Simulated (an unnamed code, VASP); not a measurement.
# Cross-check of GeN between VASP and the unnamed code, part 2 of 2

One calculation is typed for both programs; each brings its own data sets. How far apart do they land? The cell is generated by rule, not measured, and may not be a known phase. The cell is taken from a series of runs on this material, whose earlier steps may have relaxed, scaled, displaced or heated it; both programs get it as it stands.

VASP 6.6.1 and the unnamed code.

So far: Set-up; the unnamed code: zone-centre phonons, PBE.

## (3) VASP: zone-centre phonons, PBE

Level of this step: PBE; plane waves and PAW (Ge_d, N); invented cell (VASP).

The same cell, functional, mesh and smearing now go to VASP, with its own data sets.

Lines of VASP's logs that name or quote its potential files are left out.

The input, INCAR:

```
SYSTEM = GeN
PREC = Accurate
ENCUT = 600
EDIFF = 1E-08
NELM = 120
ISMEAR = 1
SIGMA = 0.15
LREAL = .FALSE.
ALGO = Normal
GGA = PE
NBANDS = 15
LORBIT = 11
LWAVE = .FALSE.
LCHARG = .FALSE.
ISIF = 2
IBRION = 8
LASPH = .TRUE.
GGA_COMPAT = .FALSE.
KPAR = 2
```

The input, POSCAR:

```
GeN
1.0
    0.0000000000      2.2554021816      2.2554021816
    2.2554021816      0.0000000000      2.2554021816
    2.2554021816      2.2554021816      0.0000000000
Ge N
1 1
Direct
    0.0000000000      0.0000000000      0.0000000000
    0.5000000000      0.5000000000      0.5000000000
```

The input, KPOINTS:

```
Automatic mesh
0
Gamma
16 16 16
0 0 0
```

Potentials, in the order of the species: Ge_d and N (PBE family, release 64).

Run with:

```sh
$ mpirun -np 2 vasp_std
```

Numbers of over 12 decimals in the logs are rounded to 6 here.

What it wrote:

```text
[banner, memory and clock lines left out]
running    2 mpi-ranks, on    1 nodes
 distrk:  each k-point on    1 cores,    2 groups
 distr:  one band on    1 cores,    1 groups

 POSCAR found type information on POSCAR GeN
 POSCAR found :  2 types and       2 ions
 LDA part: xc-table for (Slater+PW92), standard interpolation
 POSCAR, INCAR and KPOINTS ok, starting setup
 FFT: planning ... GRIDC
 FFT: planning ... GRID_SOFT
 FFT: planning ... GRID
 WAVECAR not read
 entering main loop
       N       E                     dE             d eps       ncg     rms          rms(c)
DAV:   1     0.110670423181E+03    0.11067E+03   -0.10514E+04  4844   0.358E+03
DAV:   2    -0.159694009584E+01   -0.11227E+03   -0.10730E+03  4903   0.545E+02
DAV:   3    -0.125045980805E+02   -0.10908E+02   -0.10788E+02  4903   0.107E+02
DAV:   4    -0.126949326014E+02   -0.19033E+00   -0.19015E+00  5351   0.155E+01
DAV:   5    -0.126969619615E+02   -0.20294E-02   -0.20293E-02  5148   0.171E+00    0.624E+00
DAV:   6    -0.115652662904E+02    0.11317E+01   -0.50430E+00  5893   0.226E+01    0.255E+00
DAV:   7    -0.115398971555E+02    0.25369E-01   -0.27760E-01  5141   0.533E+00    0.133E+00
DAV:   8    -0.115373200691E+02    0.25771E-02   -0.43864E-02  5225   0.271E+00    0.469E-01
DAV:   9    -0.115351384782E+02    0.21816E-02   -0.75917E-03  6458   0.114E+00    0.130E-01
DAV:  10    -0.115352779018E+02   -0.13942E-03   -0.39072E-04  5771   0.221E-01    0.455E-02
DAV:  11    -0.115352695528E+02    0.83491E-05   -0.16458E-05  5895   0.899E-02    0.121E-02
DAV:  12    -0.115352702187E+02   -0.66597E-06   -0.48688E-06  6522   0.478E-02    0.169E-03
DAV:  13    -0.115352701170E+02    0.10176E-06   -0.29902E-07  5478   0.998E-03    0.730E-04
DAV:  14    -0.115352700327E+02    0.84283E-07   -0.97936E-09  4457   0.144E-03    0.404E-04
DAV:  15    -0.115352700230E+02    0.96916E-08   -0.18740E-09  2861   0.557E-04
   1 F= -.11535270E+02 E0= -.11535258E+02  d E =-.356026E-04
 Linear response reoptimize wavefunctions to high precision
DAV:   1    -0.115352700235E+02   -0.44656E-09   -0.76002E-10  2945   0.635E-04
DAV:   2    -0.115352700235E+02   -0.18190E-11   -0.14734E-10  2644   0.143E-04
 Linear response DOF=           2
 Linear response progress:
  Degree of freedom:   1/  2
       N       E                     dE             d eps       ncg     rms          rms(c)
RMM:   1    -0.181346407279E+00   -0.18135E+00    0.60565E+00 12295   0.523E+01
RMM:   2    -0.186730897410E+00   -0.53845E-02   -0.66671E-03 18801   0.819E-01    0.651E-02
RMM:   3    -0.186438618965E+00    0.29228E-03   -0.18659E-04 19544   0.159E-01    0.383E-02
RMM:   4    -0.186064125979E+00    0.37449E-03   -0.40004E-05 20730   0.682E-02    0.484E-03
RMM:   5    -0.186066573984E+00   -0.24480E-05   -0.32940E-06 21476   0.157E-02    0.135E-03
RMM:   6    -0.186064349748E+00    0.22242E-05   -0.88218E-07 22015   0.612E-03    0.314E-04
RMM:   7    -0.186067125601E+00   -0.27759E-05   -0.31672E-07 22053   0.268E-03    0.112E-04
RMM:   8    -0.186067651903E+00   -0.52630E-06    0.15196E-06 22209   0.137E-03    0.103E-04
RMM:   9    -0.186068526448E+00   -0.87454E-06   -0.62272E-07 22121   0.792E-04    0.456E-05
RMM:  10    -0.186068659269E+00   -0.13282E-06   -0.11788E-06 21912   0.498E-04    0.277E-05
RMM:  11    -0.186069205763E+00   -0.54649E-06   -0.14972E-06 21805   0.333E-04    0.205E-05
RMM:  12    -0.186068939664E+00    0.26610E-06   -0.13031E-06 21623   0.230E-04    0.202E-05
RMM:  13    -0.186068940222E+00   -0.55839E-09   -0.97560E-07 20556   0.159E-04    0.263E-05
RMM:  14    -0.186068950911E+00   -0.10689E-07   -0.75601E-07 15192   0.117E-04    0.296E-05
RMM:  15    -0.186068965695E+00   -0.14784E-07   -0.65184E-07 17275   0.907E-05    0.310E-05
RMM:  16    -0.186068969026E+00   -0.33306E-08   -0.47298E-07 12167   0.728E-05    0.328E-05
RMM:  17    -0.186068986365E+00   -0.17340E-07   -0.34400E-07 18499   0.612E-05    0.322E-05
 first order change of Fermi-energy  -0.45847E-03
 force on displaced ion       1 direction 1 :   2.017   0.000   0.000
 Linear response progress:
  Degree of freedom:   2/  2
       N       E                     dE             d eps       ncg     rms          rms(c)
RMM:   1    -0.222993336391E+00   -0.22299E+00    0.16768E-01 20776   0.259E+00
RMM:   2    -0.223838856464E+00   -0.84552E-03   -0.45821E-03 18735   0.559E-01    0.103E-01
RMM:   3    -0.224678337434E+00   -0.83948E-03   -0.18755E-04 18860   0.952E-02    0.610E-02
RMM:   4    -0.225763786104E+00   -0.10854E-02   -0.11606E-04 19205   0.658E-02    0.155E-02
RMM:   5    -0.225775653215E+00   -0.11867E-04   -0.35828E-06 19518   0.162E-02    0.243E-03
RMM:   6    -0.225757583463E+00    0.18070E-04   -0.48814E-08 19134   0.167E-03    0.106E-03
RMM:   7    -0.225749081225E+00    0.85022E-05   -0.82439E-09 19779   0.880E-04    0.836E-05
RMM:   8    -0.225748991829E+00    0.89396E-07    0.24113E-09 18714   0.165E-04    0.396E-05
RMM:   9    -0.225748841424E+00    0.15041E-06    0.14527E-08 19831   0.576E-05    0.949E-06
RMM:  10    -0.225748717663E+00    0.12376E-06   -0.87124E-10 19606   0.309E-05    0.343E-06
RMM:  11    -0.225748735675E+00   -0.18012E-07   -0.48961E-10 16959   0.214E-05    0.192E-07
RMM:  12    -0.225748736526E+00   -0.85109E-09   -0.50204E-09 10593   0.190E-05    0.103E-07
 first order change of Fermi-energy   0.17898E-02
 force on displaced ion       2 direction 1 :   2.006   0.000   0.000
 Linear response finished
```

OUTCAR, selected parts (step 3):

```text
ion  position               nearest neighbor table
   1  0.000  0.000  0.000-   2 2.26   2 2.26   2 2.26   2 2.26   2 2.26   2 2.26
   2  0.500  0.500  0.500-   1 2.26   1 2.26   1 2.26   1 2.26   1 2.26   1 2.26

  LATTYP: Found a face centered cubic cell.
 ALAT       =     4.5108043632

 Subroutine GETGRP returns: Found 48 space group operations
 (whereof 48 operations were pure point group operations)

The static configuration has the point symmetry O_h .

 Found    145 irreducible k-points:

   k-points           NKPTS =    145   k-points in BZ     NKDIM =    145   number of bands    NBANDS=     15

   dimension x,y,z NGX =    28 NGY =   28 NGZ =   28
   dimension x,y,z NGXF=    56 NGYF=   56 NGZF=   56

   ENCUT  =  600.0 eV  44.10 Ry    6.64 a.u.   6.37  6.37  6.37*2*pi/ulx,y,z

   NELECT =      19.0000    total number of electrons

 k-points in reciprocal lattice and weights: Automatic mesh
   0.00000000  0.00000000  0.00000000       0.000
   0.06250000  0.00000000  0.00000000       0.002
   0.12500000  0.00000000  0.00000000       0.002
   0.18750000  0.00000000  0.00000000       0.002
   0.25000000  0.00000000  0.00000000       0.002
   0.31250000  0.00000000  0.00000000       0.002
   0.37500000  0.00000000  0.00000000       0.002
   0.43750000  0.00000000  0.00000000       0.002
   0.50000000  0.00000000  0.00000000       0.001
[...]
-0.31250000  0.50000000  0.18750000       0.003
  -0.25000000  0.50000000  0.25000000       0.001

 average (electrostatic) potential at core
       1 -71.7303       2 -61.3262

  Total       -0.3221720     -0.3221720     -0.3221720      0.0000000      0.0000000     -0.0000000
  in kB      -22.4955371    -22.4955371    -22.4955371      0.0000000      0.0000000     -0.0000000
  external PRESSURE =     -22.4955371 kB  Pullay stress =       0.0000000 kB

  energy-cutoff  :      600.00
  volume of cell :       22.95
      direct lattice vectors                 reciprocal lattice vectors
     0.000000000  2.255402182  2.255402182    -0.221689951  0.221689951  0.221689951
     2.255402182  0.000000000  2.255402182     0.221689951 -0.221689951  0.221689951
     2.255402182  2.255402182  0.000000000     0.221689951  0.221689951 -0.221689951

 POSITION                                       TOTAL-FORCE (eV/Angst)
 -----------------------------------------------------------------------------------
      0.00000      0.00000      0.00000        -0.000000      0.000000      0.000000
      2.25540      2.25540      2.25540         0.000000     -0.000000     -0.000000
 -----------------------------------------------------------------------------------
    total drift:                                0.000000      0.000000      0.000000

 Eigenvectors and eigenvalues of the dynamical matrix
 ----------------------------------------------------

   1 f  =    0.006311 THz     0.039655 2PiTHz    0.210523 cm-1     0.026102 meV
             X         Y         Z           dx          dy          dz
      0.000000  0.000000  0.000000    -0.091561   -0.904240    0.107671
      2.255402  2.255402  2.255402    -0.040313   -0.398122    0.047406

   2 f  =    0.006311 THz     0.039655 2PiTHz    0.210523 cm-1     0.026102 meV
             X         Y         Z           dx          dy          dz
      0.000000  0.000000  0.000000     0.910628   -0.090875    0.011197
      2.255402  2.255402  2.255402     0.400934   -0.040010    0.004930

   3 f  =    0.006311 THz     0.039655 2PiTHz    0.210523 cm-1     0.026102 meV
             X         Y         Z           dx          dy          dz
      0.000000  0.000000  0.000000    -0.000372    0.108251    0.908795
      2.255402  2.255402  2.255402    -0.000164    0.047661    0.400127

   4 f/i=    6.465725 THz    40.625347 2PiTHz  215.673364 cm-1    26.740077 meV
             X         Y         Z           dx          dy          dz
      0.000000  0.000000  0.000000     0.372585    0.153471    0.000000
      2.255402  2.255402  2.255402    -0.846240   -0.348574   -0.000000

   5 f/i=    6.465725 THz    40.625347 2PiTHz  215.673364 cm-1    26.740077 meV
             X         Y         Z           dx          dy          dz
      0.000000  0.000000  0.000000    -0.153471    0.372585   -0.000000
      2.255402  2.255402  2.255402     0.348574   -0.846240   -0.000000

   6 f/i=    6.465725 THz    40.625347 2PiTHz  215.673364 cm-1    26.740077 meV
             X         Y         Z           dx          dy          dz
      0.000000  0.000000  0.000000     0.000000    0.000000   -0.402956
      2.255402  2.255402  2.255402     0.000000    0.000000    0.915220

 ELASTIC MODULI CONTR FROM IONIC RELAXATION (kBar)
 Direction    XX          YY          ZZ          XY          YZ          ZX
 --------------------------------------------------------------------------------
 XX           0.0000      0.0000      0.0000      0.0000      0.0000      0.0000
 YY           0.0000      0.0000      0.0000      0.0000      0.0000      0.0000
 ZZ           0.0000      0.0000      0.0000      0.0000      0.0000      0.0000
 XY           0.0000      0.0000      0.0000      0.0000      0.0000      0.0000
 YZ           0.0000      0.0000      0.0000      0.0000      0.0000      0.0000
 ZX           0.0000      0.0000      0.0000      0.0000      0.0000      0.0000
 --------------------------------------------------------------------------------
```

This run has no spin polarisation. Its electron count is odd, so without a moment it is a metal by construction.

## (4) Side by side

Known differences besides the potentials themselves: VASP's run holds the zone centre alone; the cutoff is 420 eV in the unnamed code and 600 eV in VASP. Total energies have different zeros and are not compared.

The two programs side by side:

```
                                                   quantity  unnamed   VASP  difference
optical mode 1 to 3 (imaginary, printed as negative) (cm⁻¹)  -217.9  -215.7        -2.3
```

Modes are paired by rising frequency, not by their patterns, so a pair may set unlike modes beside each other; they are those without the splitting of longitudinal modes.

## (5) What came out

| Quantity | Value |
| --- | --- |
| r.m.s. difference of the optical zone-centre modes, each program's sorted by frequency (zone-centre phonons, PBE) | 2.3 cm⁻¹ |

**Reading.** The r.m.s. difference of the optical zone-centre modes, each program's sorted by frequency is 2.3 cm⁻¹ (zone-centre phonons, PBE). Such differences can come from data sets, numerical settings and the points named under the comparisons, not from the functional's error against experiment.

[Lines on the potential files, build, host, timing and source positions are cut from VASP's logs without a mark.]

[Logs are printed without paths, hosts, clocks, repeated set-up lines and the standing remarks that a program may print on its own settings, such as how far it seeks lower states.]

[Hosts, paths, dates, database ids (printed as entryN), source tags and the programs' standing remarks are cut or masked in the printed files.]

[VASP runs that did not converge can be left out without a line of their own.]
